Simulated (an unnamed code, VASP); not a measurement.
# SiC in two plane-wave programs

Aim: how closely do two programs agree when they are given the same cell, functional and k mesh? The structure shown is the end of the unnamed-code relaxation below.

Program: the unnamed code. Level of theory: plane waves, with VASP 6.6.1 beside it; PBEsol. Results are calculated unless marked as measured.

## (1) Set-up

Symmetry: F-43m, No. 216, cubic system. The conventional cell has a = 4.357 Å, b = 4.357 Å, c = 4.357 Å, α = 90.00°, β = 90.00°, γ = 90.00°. Nearest to Si lie 4 C at 1.89 Å. Nearest to C lie 4 Si at 1.89 Å. Farther neighbours are not listed.

## (2) the unnamed code: relaxation, PBEsol

The unnamed code runs on its PAW soft_1 files.

This run makes the geometry at which the two programs are then compared.

Contents of input.yaml:

```yaml
crystal:
  lattice:
    - [3.080698, 0.0, 0.0]
    - [-1.540349, 2.6679627294, 0.0]
    - [0.0, 0.0, 7.546139]
  atoms:
    - { symbol: Si, position: [0.0, 0.0, 0.0] }
    - { symbol: Si, position: [0.3333333, 0.6666667, 0.3333333] }
    - { symbol: Si, position: [0.6666667, 0.3333333, 0.6666667] }
    - { symbol: C, position: [0.0, 0.0, 0.75] }
    - { symbol: C, position: [0.3333333, 0.6666667, 0.0833333] }
    - { symbol: C, position: [0.6666667, 0.3333333, 0.4166667] }
kpoints:
  mp_grid: { grid: [10, 10, 4] }
scf:
  occupations: { method: fermi_dirac, width: 0.02 }
hamiltonian:
  xc: pbesol
  pseudopotentials: { kind: paw, paw: { folder: soft_1 }, xc_functional: pbe }
basis:
  ecutwfc: 600
output:
  forces: true
  stress: true
relax:
  f_tol: 0.005
  max_steps: 70
  cell: { stress_tol: 0.02, p_target: 0, fix: [a, b, alpha, beta, gamma] }
```

On the command line:

```
$ dft run input.yaml --threads 8 --pin off --max-ram 18432MiB --backend cpu --events-out ev --progress --plain --runs-dir out
```

Numbers of over 12 decimals in the logs are rounded to 6 here.

The log of the run:

```text
Engine: dft, aarch64-unknown-linux-gnu
Pseudopotentials: kind: paw
Pseudopotential: Si, paw, valence charge 4, recommended cutoff 420 eV (normal), soft_1/Si.paw
Pseudopotential: C, paw, valence charge 4, recommended cutoff 420 eV (normal), soft_1/C.paw
Functional definition: PBEsol
  exchange = pbesol_x
  correlation = pbesol_c
Crystal: 6 atoms, lattice volume = 62.023 Å³
Basis set: ecut = 600 eV, 2071 PW (Γ), exchange–correlation on 50×50×128 points (8 copies of the dense FFT grid, shifted against one another)
Bands: 18, of which v1, the nominal top of the filled ones, is band 12 counted from 1 (11 counted from 0)
Symmetry: 18 space group operations
Space group: F-43m (ITA 216), of the structure as read, at distance tolerance 4.0e-5 Å
k-points: 50 of 400 (time reversal used)
Non-local potential: Si, projectors of the file, l = 0: 2, l = 1: 2, l = 2: 1
Non-local potential: C, projectors of the file, l = 0: 2, l = 1: 2, l = 2: 1
PAW form: soft (Blöchl's): semilocal exchange-correlation on the pseudo side does not see the compensation charge
PAW frozen core: Si, regenerated for the run's functional, and the local potential with it (the file was generated under x = pbe(κ = 0.804, μ = 0.219515), c = pbe(β = 0.066725))
PAW frozen core: C, regenerated for the run's functional, and the local potential with it (the file was generated under x = pbe(κ = 0.804, μ = 0.219515), c = pbe(β = 0.066725))
PAW one-centre angular grid: Si, 110 points (default); XC on 64 Gauss nodes
PAW one-centre angular grid: C, 110 points (default); XC on 64 Gauss nodes
Initial density: superposition of atomic densities (chi_scale 0.1, normalization cell, long waves kept (reshape's long-wave potential 0.00 eV rms))
Initial wavefunctions: pseudopotential atomic-orbital guess
Functional: x = pbesol(κ = 0.804, μ = 0.123457), c = pbesol(β = 0.046)
SCF iter   1: F=—  HF=-2610.429221 eV  |F-HF|=—  |Δ(HF+E_count)|=         —  Δρ=1.33e-1  dr2=1.35e1  ethr=3.10e-3  ⟨swp⟩=6.3  Hψ=5418  notcnv=0
preconditioner: auto → none  [insulator: Δε(μ)=3.150 eV  Ē_g=12.739 eV  σ=0.020 eV  W_gap=1.00  n_scr=4 (ndim 8)  ℏωp=23.1 eV  f_vac=0.000  D(μ)=0.00/eV (n_scr^D=0)  ε∞_Penn≈4.3]
SCF iter   2: F=—  HF=-2606.239705 eV  |F-HF|=—  |Δ(HF+E_count)|=    4.19e0  Δρ=3.33e-2  dr2=4.71e-1  ethr=3.10e-3  ⟨swp⟩=3.7  Hψ=2401  notcnv=0  defer=85
SCF iter   3: F=—  HF=-2606.139462 eV  |F-HF|=—  |Δ(HF+E_count)|=   1.00e-1  Δρ=1.17e-2  dr2=4.41e-2  ethr=1.96e-3  ⟨swp⟩=2.6  Hψ=1454  notcnv=0  defer=85
SCF iter   4: F=—  HF=-2606.134989 eV  |F-HF|=—  |Δ(HF+E_count)|=   4.47e-3  Δρ=4.79e-4  dr2=8.65e-5  ethr=1.84e-4  ⟨swp⟩=2.4  Hψ=1248  notcnv=0  defer=85
SCF iter   5: F=—  HF=-2606.135077 eV  |F-HF|=—  |Δ(HF+E_count)|=   8.78e-5  Δρ=6.46e-5  dr2=1.75e-6  ethr=3.61e-7  ⟨swp⟩=2.4  Hψ=1529  notcnv=0  defer=85
SCF iter   6: F=-2606.135077 eV  HF=-2606.135077 eV  |F-HF|=1.96e-8  |Δ(HF+E_count)|=   6.04e-7  Δρ=1.48e-5  dr2=4.09e-8  ethr=4.17e-10  ⟨swp⟩=5.4  Hψ=3436  notcnv=0
SCF 1 converged in 6 iterations: F = -2606.135077 eV  dr2 = 4.09e-8
  greatest PAW one-centre occupation: 0.645 electrons in one spin orbital (limit 2), on the C atom at site 5 (counted from 0), in its partial waves of l = 0
relax step   1: F+E_penalty+E_count = -2606.13507653 eV  Δ(F+E_penalty+E_count) = +0.000e0 eV  max|allowed force component| = 6.970e-5 eV/Å  Δτ_max = 0.0000 Å  P = +0.003 GPa  Ω = 62.023 Å³  fix = [a, b, alpha, beta, gamma]  reactions: a +0.005, b +0.005 GPa  (6 SCF iters, dr2 threshold 1.00e-7 eV, accepted)
Initial density: handed on by an earlier stage of this run
Initial wavefunctions: pseudopotential atomic-orbital guess (no wavefunctions were taken with the density)
iter 1 solved again at ethr=8.79e-8 eV; its pass at ethr=3.10e-3 eV (dr2=2.11e-5 eV) is discarded
SCF iter   1: F=—  HF=-2606.135078 eV  |F-HF|=—  |Δ(HF+E_count)|=         —  Δρ=1.48e-5  dr2=4.09e-8  ethr=8.79e-8  ⟨swp⟩=4.0  Hψ=8505  notcnv=0
preconditioner: auto → none  [insulator: Δε(μ)=1.243 eV  Ē_g=11.910 eV  σ=0.020 eV  W_gap=1.00  n_scr=4 (ndim 8)  ℏωp=23.1 eV  f_vac=0.000  D(μ)=0.00/eV (n_scr^D=0)  ε∞_Penn≈4.8]
SCF iter   2: F=—  HF=-2606.135077 eV  |F-HF|=—  |Δ(HF+E_count)|=   1.70e-6  Δρ=7.35e-6  dr2=1.02e-8  ethr=1.71e-10  ⟨swp⟩=2.2  Hψ=1397  notcnv=0
SCF iter   3: F=—  HF=-2606.135077 eV  |F-HF|=—  |Δ(HF+E_count)|=   6.68e-9  Δρ=5.31e-7  dr2=2.01e-10  ethr=4.23e-11  ⟨swp⟩=2.2  Hψ=1426  notcnv=0
iter 4 did not close the SCF: its close was put off for the readings that it lacked (scf_convergence_deferred on its scf_iter line)
SCF iter   4: F=-2606.135077 eV  HF=-2606.135077 eV  |F-HF|=2.27e-12  |Δ(HF+E_count)|=  5.14e-11  Δρ=9.64e-8  dr2=2.95e-12  ethr=1.00e-12  ⟨swp⟩=2.0  Hψ=1372  notcnv=0
iter 5 did not close the SCF: its close was put off for the readings that it lacked (scf_convergence_deferred on its scf_iter line)
SCF iter   5: F=-2606.135077 eV  HF=-2606.135077 eV  |F-HF|=4.55e-13  |Δ(HF+E_count)|=  2.27e-12  Δρ=2.03e-8  dr2=1.56e-13  ethr=1.00e-12  ⟨swp⟩=1.0  Hψ=900  notcnv=0
iter 6 did not close the SCF: its close was put off for the readings that it lacked (scf_convergence_deferred on its scf_iter line)
SCF iter   6: F=-2606.135077 eV  HF=-2606.135077 eV  |F-HF|=9.09e-13  |Δ(HF+E_count)|=  9.09e-13  Δρ=2.43e-9  dr2=3.55e-15  ethr=1.00e-12  ⟨swp⟩=1.0  Hψ=900  notcnv=0
iter 7 did not close the SCF: its close was put off for the readings that it lacked (scf_convergence_deferred on its scf_iter line)
SCF iter   7: F=-2606.135077 eV  HF=-2606.135077 eV  |F-HF|=9.09e-13  |Δ(HF+E_count)|=  9.09e-13  Δρ=3.21e-10  dr2=4.08e-17  ethr=1.00e-12  ⟨swp⟩=1.0  Hψ=900  notcnv=0
SCF iter   8: F=-2606.135077 eV  HF=-2606.135077 eV  |F-HF|=4.55e-13  |Δ(HF+E_count)|=  4.55e-13  Δρ=1.71e-10  dr2=8.28e-18  ethr=1.00e-12  ⟨swp⟩=2.3  Hψ=2492  notcnv=0
SCF 2 converged in 8 iterations: F = -2606.135077 eV  dr2 = 8.28e-18
relax step   2: F+E_penalty+E_count = -2606.13507653 eV  Δ(F+E_penalty+E_count) = -2.228e-9 eV  max|allowed force component| = 8.387e-5 eV/Å  Δτ_max = 0.0000 Å  P = +0.003 GPa  Ω = 62.023 Å³  fix = [a, b, alpha, beta, gamma]  reactions: a +0.004, b +0.004 GPa  stress off target by 3.32e-4 GPa on what of the cell is left free  SCF on the basis re-selected at this cell (its energy is not comparable with the rows above)  (8 SCF iters)
basis re-selected at this cell: Δ(F+E_penalty+E_count) = -2.228e-9 eV, ΔP = -0.000 GPa vs the last step (what re-selecting the basis moved, of the pressure what is left beyond the Pulay correction that the steps carried, after the strain that the cell walked since its last selection, with what the two solves' SCF thresholds leave and, on support functions, any second-order correction that the steps lacked; it is no m [...]
SCF converged after 8 iterations
Free energy (F): -2606.135077 eV
Harris-Foulkes:  -2606.135077 eV  (|F-HF|=4.55e-13)
Internal energy: -2606.135077 eV  (E = F + TS)
E sigma→0 (E₀):  -2606.135077 eV
Fermi energy:    10.053825 eV
--- Per-component energies (eV) ---
  E_band       = 84.375945
  E_kinetic    = 398.737077
  E_local      = -284.442098  (includes V_loc(G=0)·N_el)
  E_nonlocal   = 136.189076
  E_hartree    = 93.894627
  E_xc         = -314.366969
  E_vxc        = -325.463864  (∫ρ·V_xc dr)
  E_paw        = -1781.711298  (= ΣΔE_a)
  E_vpaw       = -28.433535  (= ΣTr[D̂ρ^β])
  E_aug_tail   = 0.000034  (compensation charges beyond the density's cutoff)
  E_ewald      = -854.593510
  E_core_change = 0.157984  (= ΣΔE_core)
  E_smearing   = -0.000000  (= −TS)
  E_closure    = -0.000000  (closes the sum)
  Σ components = -2606.135077   (vs F -2606.135077, Δ=0.00e0)
--- Forces (eV/Å), atoms counted from 1 ---
  atom   1  Si     0.00000000    -0.00000000     0.00008387
  atom   2  Si    -0.00000000    -0.00000000     0.00008387
  atom   3  Si    -0.00000000    -0.00000000     0.00008387
  atom   4  C     -0.00000000     0.00000000    -0.00008387
  atom   5  C     -0.00000000     0.00000000    -0.00008387
  atom   6  C     -0.00000000     0.00000000    -0.00008387
  max |Σ_I F_I| component: 1.13e-9 eV/Å
--- Stress (GPa, compression-positive) ---
        0.004363       0.000000       0.000000
        0.000000       0.004363      -0.000000
        0.000000      -0.000000       0.000332
  P = ⅓ Tr σ = 0.0030 GPa (0.030 kbar)
--- Relaxed structure (1 steps of the walk, 1 accepted, 1 SCFs on fresh bases) ---
  F+E_penalty+E_count = -2606.13507653 eV   max|allowed force component| = 8.387e-5 eV/Å   (the final SCF, on the basis selected at the relaxed cell)
  cell:  # Å, volume = 62.0231 Å³
    - [3.080698, 0.0, 0.0]
    - [-1.540349, 2.667963, 0.0]
    - [0.0, 0.0, 7.546139]
  atoms:
    - { symbol: Si, position: [0.0, 0.0, 0.0] }
    - { symbol: Si, position: [0.333333, 0.666667, 0.333333] }
    - { symbol: Si, position: [0.666667, 0.333333, 0.666667] }
    - { symbol: C, position: [0.0, 0.0, 0.750000] }
    - { symbol: C, position: [0.333333, 0.666667, 0.083333] }
    - { symbol: C, position: [0.666667, 0.333333, 0.416667] }
```

Together with a second run for the bands (not shown), it took 4.4 s on 8 threads of Arm Neoverse V2, shared host.

## (3) VASP: single point, PBEsol, pair 1

The same cell, functional, mesh and smearing now go to VASP, with its own data sets.

Lines of VASP's logs that name or quote its potential files are left out.

Contents of INCAR:

```
SYSTEM = SiC
PREC = Accurate
ENCUT = 600
EDIFF = 1E-06
NELM = 120
ISMEAR = -1
SIGMA = 0.02
LREAL = .FALSE.
ALGO = Normal
GGA = PS
NBANDS = 18
LORBIT = 11
LWAVE = .FALSE.
LCHARG = .FALSE.
ISIF = 2
LASPH = .TRUE.
GGA_COMPAT = .FALSE.
EFERMI = MIDGAP
KPAR = 2
```

Contents of POSCAR:

```
SiC
1.0
    3.0806980000      0.0000000000      0.0000000000
   -1.5403490000      2.6679627294      0.0000000000
    0.0000000000      0.0000000000      7.5461390000
Si C
3 3
Direct
    0.0000000000      0.0000000000      0.0000000000
    0.3333333333      0.6666666667      0.3333333333
    0.6666666667      0.3333333333      0.6666666667
    0.0000000000      0.0000000000      0.7500000000
    0.3333333333      0.6666666667      0.0833333333
    0.6666666667      0.3333333333      0.4166666667
```

Contents of KPOINTS:

```
Automatic mesh
0
Gamma
10 10 4
0 0 0
```

PAW data sets: Si and C (PBE family, release 64).

On the command line:

```
$ mpirun -np 2 vasp_std
```

The log of the run:

```text
[banner, memory and clock lines left out]
running    2 mpi-ranks, on    1 nodes
 distrk:  each k-point on    1 cores,    2 groups
 distr:  one band on    1 cores,    1 groups

 POSCAR found type information on POSCAR SiC
 POSCAR found :  2 types and       6 ions
|                                                                             |
|               ----> ADVICE to this user running VASP <----                  |
|                                                                             |
|     You enforced a specific xc type in the INCAR file but a different       |
|     [... a line on the potential file left out ...]
|     I HOPE YOU KNOW WHAT YOU ARE DOING!                                     |
|                                                                             |

 LDA part: xc-table for (Slater+PW92), standard interpolation
 POSCAR, INCAR and KPOINTS ok, starting setup
 FFT: planning ... GRIDC
 FFT: planning ... GRID_SOFT
 FFT: planning ... GRID
 WAVECAR not read
 entering main loop
       N       E                     dE             d eps       ncg     rms          rms(c)
DAV:   1     0.621374350327E+02    0.62137E+02   -0.12307E+04  1800   0.132E+03
DAV:   2    -0.479844937676E+02   -0.11012E+03   -0.10591E+03  2322   0.211E+02
DAV:   3    -0.531039722777E+02   -0.51195E+01   -0.51056E+01  2438   0.457E+01
DAV:   4    -0.531453241350E+02   -0.41352E-01   -0.41320E-01  2510   0.464E+00
DAV:   5    -0.531457723716E+02   -0.44824E-03   -0.44809E-03  2488   0.446E-01    0.151E+01
DAV:   6    -0.479735836774E+02    0.51722E+01   -0.16333E+01  2240   0.200E+01    0.687E+00
DAV:   7    -0.477917993814E+02    0.18178E+00   -0.14331E+00  2556   0.630E+00    0.290E+00
DAV:   8    -0.477520754083E+02    0.39724E-01   -0.84396E-02  2112   0.169E+00    0.702E-01
DAV:   9    -0.477483581116E+02    0.37173E-02   -0.11088E-02  2306   0.604E-01    0.139E-01
DAV:  10    -0.477485096748E+02   -0.15156E-03   -0.54696E-04  2226   0.147E-01    0.567E-02
DAV:  11    -0.477485148308E+02   -0.51560E-05   -0.45270E-05  2424   0.480E-02    0.102E-02
DAV:  12    -0.477485155048E+02   -0.67401E-06   -0.28010E-06  2192   0.100E-02
   1 F= -.47748516E+02 E0= -.47748516E+02  d E =-.832950E-15
```

From OUTCAR (step 3):

```text
ion  position               nearest neighbor table
   1  0.000  0.000  0.000-   5 1.89   5 1.89   5 1.89   4 1.89   3 3.08   2 3.08   2 3.08   3 3.08
                             2 3.08   3 3.08
   2  0.333  0.667  0.333-   6 1.89   6 1.89   6 1.89   5 1.89   1 3.08   1 3.08   1 3.08   3 3.08
                             3 3.08   3 3.08
   3  0.667  0.333  0.667-   4 1.89   4 1.89   4 1.89   6 1.89   1 3.08   1 3.08   1 3.08   2 3.08
                             2 3.08   2 3.08
   4  0.000  0.000  0.750-   3 1.89   3 1.89   3 1.89   1 1.89
   5  0.333  0.667  0.083-   1 1.89   1 1.89   1 1.89   2 1.89
   6  0.667  0.333  0.417-   2 1.89   2 1.89   2 1.89   3 1.89

  LATTYP: Found a hexagonal cell.
 ALAT       =     3.0806980000
 C/A-ratio  =     2.4494900182

 Subroutine GETGRP returns: Found  6 space group operations
 (whereof  6 operations were pure point group operations)

The static configuration has the point symmetry C_3v.

 Found     50 irreducible k-points:

   k-points           NKPTS =     50   k-points in BZ     NKDIM =     50   number of bands    NBANDS=     18

   dimension x,y,z NGX =    28 NGY =   28 NGZ =   60
   dimension x,y,z NGXF=    56 NGYF=   56 NGZF=  120

   ENCUT  =  600.0 eV  44.10 Ry    6.64 a.u.   6.15  6.15 15.07*2*pi/ulx,y,z

   NELECT =      24.0000    total number of electrons

 k-points in reciprocal lattice and weights: Automatic mesh
   0.00000000  0.00000000  0.00000000       0.003
   0.10000000  0.00000000  0.00000000       0.015
   0.20000000  0.00000000  0.00000000       0.015
   0.30000000 -0.00000000  0.00000000       0.015
   0.40000000 -0.00000000  0.00000000       0.015
   0.50000000 -0.00000000  0.00000000       0.007
   0.10000000  0.10000000  0.00000000       0.015
   0.20000000  0.10000000  0.00000000       0.030
   0.30000000  0.10000000  0.00000000       0.030
[...]
0.40000000  0.20000000  0.50000000       0.015
   0.30000000  0.30000000  0.50000000       0.015

 average (electrostatic) potential at core
       1 -80.1048       2 -80.1048       3 -80.1048       4 -44.9463       5 -44.9463
       6 -44.9463

 E-fermi :   8.6821

 k-point     1 :       0.0000    0.0000    0.0000
  band No.  band energies     occupation
    ...
      8       7.2176      2.00000
      9       7.2176      2.00000
     10       8.0654      2.00000
     11       8.0654      2.00000
     12       8.0654      2.00000
     13      13.6964      0.00000
     14      13.6964      0.00000
     15      14.2621      0.00000
     16      15.3144      0.00000
     17      15.3144      0.00000
    ...

 k-point     2 :       0.1000    0.0000    0.0000
  band No.  band energies     occupation
    ...
      8       6.7640      2.00000
      9       7.2250      2.00000
     10       7.3368      2.00000
     11       7.8400      2.00000
     12       7.9663      2.00000
     13      13.6550      0.00000
     14      14.2029      0.00000
     15      14.5553      0.00000
     16      15.2246      0.00000
     17      15.3597      0.00000
    ...

 k-point     3 :       0.2000    0.0000    0.0000
  band No.  band energies     occupation
    ...
      8       5.4420      2.00000
      9       5.9994      2.00000
     10       7.0702      2.00000
     11       7.3324      2.00000
     12       7.6454      2.00000
     13      12.2765      0.00000
     14      13.8838      0.00000
     15      14.3552      0.00000
     16      15.4395      0.00000
     17      15.5533      0.00000
    ...

  Total        0.0888208      0.0888208      0.0871811     -0.0000000      0.0000000      0.0000000
  in kB        2.2944116      2.2944116      2.2520572     -0.0000000      0.0000000      0.0000000
  external PRESSURE =       2.2802935 kB  Pullay stress =       0.0000000 kB

  energy-cutoff  :      600.00
  volume of cell :       62.02
      direct lattice vectors                 reciprocal lattice vectors
     3.080698000  0.000000000  0.000000000     0.324601762  0.187408915  0.000000000
    -1.540349000  2.667962729  0.000000000     0.000000000  0.374817830  0.000000000
     0.000000000  0.000000000  7.546139000     0.000000000  0.000000000  0.132518100

 POSITION                                       TOTAL-FORCE (eV/Angst)
 -----------------------------------------------------------------------------------
      0.00000      0.00000      0.00000        -0.000000     -0.000000      0.000081
     -0.00000      1.77864      2.51538        -0.000000     -0.000000      0.000081
      1.54035      0.88932      5.03076        -0.000000     -0.000000      0.000081
      0.00000      0.00000      5.65960         0.000000      0.000000     -0.000081
     -0.00000      1.77864      0.62884         0.000000      0.000000     -0.000081
      1.54035      0.88932      3.14422         0.000000      0.000000     -0.000081
 -----------------------------------------------------------------------------------
    total drift:                               -0.000000      0.000000      0.000012

  FREE ENERGIE OF THE ION-ELECTRON SYSTEM (eV)
  ---------------------------------------------------
  free  energy   TOTEN  =       -47.7485155048 eV

  energy  without entropy=      -47.7485155048  energy(sigma->0) =      -47.74851550

 total charge
# of ion       s       p       d       tot
------------------------------------------
    1        0.709   0.974   0.000   1.682
    2        0.709   0.974   0.000   1.682
    3        0.709   0.974   0.000   1.682
    4        0.831   1.701   0.000   2.532
    5        0.831   1.701   0.000   2.532
    6        0.831   1.701   0.000   2.532
--------------------------------------------------
tot          4.619   8.023   0.000  12.643

[... 3 further parts left out ...]
```

The run ends at a pressure of 0.23 GPa.

## (4) Comparison

Known differences besides the potentials themselves: the unnamed code makes its cores anew for this functional, VASP keeps those of its PBE data sets; the unnamed code's pressure holds a Pulay correction, VASP's none. Total energies have different zeros and are not compared.

The two programs side by side:

```csv
quantity,unnamed code,VASP,difference
pressure (GPa),0.00,0.23,-0.23
gap on the k mesh (eV),1.244,1.234,+0.010
```

A gap on the mesh is an upper bound, since the band edges may lie between its points.

## (5) the unnamed code: relaxation, PBEsol

This run makes the geometry at which the two programs are then compared. The cell compared in this pair holds 60.92 Å³, against 62.02 Å³ for the pair before.

The structure compared here is the end of the unnamed-code relaxation.

input.yaml: that of step 2 with these lines changed.

```diff
@@ -2,5 +2,5 @@
   lattice:
-    - [3.080698, 0.0, 0.0]
-    - [-1.540349, 2.6679627294, 0.0]
-    - [0.0, 0.0, 7.546139]
+    - [3.04989102, 0.0, 0.0]
+    - [-1.52494551, 2.6412831021, 0.0]
+    - [0.0, 0.0, 7.591415834]
   atoms:
@@ -24,2 +24,6 @@
   stress: true
+  write_density: true
+  write_potential: true
+  elf: true
+  volumetric_format: npy
 relax:
```

On the command line:

```
$ dft run input.yaml --threads 8 --pin off --max-ram 18432MiB --backend cpu --events-out ev --progress --plain --runs-dir out
```

The log of the run:

```text
[...]
Crystal: 6 atoms, lattice volume = 61.154 Å³
Basis set: ecut = 600 eV, 2023 PW (Γ), exchange–correlation on 50×50×128 points (8 copies of the dense FFT grid, shifted against one another)
Bands: 18, of which v1, the nominal top of the filled ones, is band 12 counted from 1 (11 counted from 0)
Symmetry: 18 space group operations
[...]
k-points: 50 of 400 (time reversal used)
[...]
cell:  # Å, volume = 60.9248 Å³
    - [3.049891, 0, 0]
    - [-1.524946, 2.641283, 0]
    - [0, 0, 7.563017]
  atoms:
    - { symbol: Si, position: [0, 0, -0.000434824] }
    - { symbol: Si, position: [0.333333, 0.666667, 0.332899] }
    - { symbol: Si, position: [0.666667, 0.333333, 0.666232] }
    - { symbol: C, position: [0, 0, 0.750435] }
    - { symbol: C, position: [0.333333, 0.666667, 0.083768] }
    - { symbol: C, position: [0.666667, 0.333333, 0.417101] }
[key lines of the parts left out:]
SCF converged after 8 iterations
Free energy (F): -2606.111564 eV
Fermi energy:    10.288522 eV
P = ⅓ Tr σ = 4.1243 GPa (41.243 kbar)
```

Together with a second run for the bands (not shown), it took 8.9 s on 8 threads of Arm Neoverse V2, shared host.

(Continued in part 2 of 2.)

[Lines on the potential files, build, host, timing and source positions are cut from VASP's logs without a mark.]

[Logs are printed without paths, hosts, clocks, repeated set-up lines and the standing remarks that a program may print on its own settings, such as how far it seeks lower states.]

[Hosts, paths, dates, database ids (printed as entryN), source tags and the programs' standing remarks are cut or masked in the printed files.]

[VASP runs that did not converge can be left out without a line of their own.]
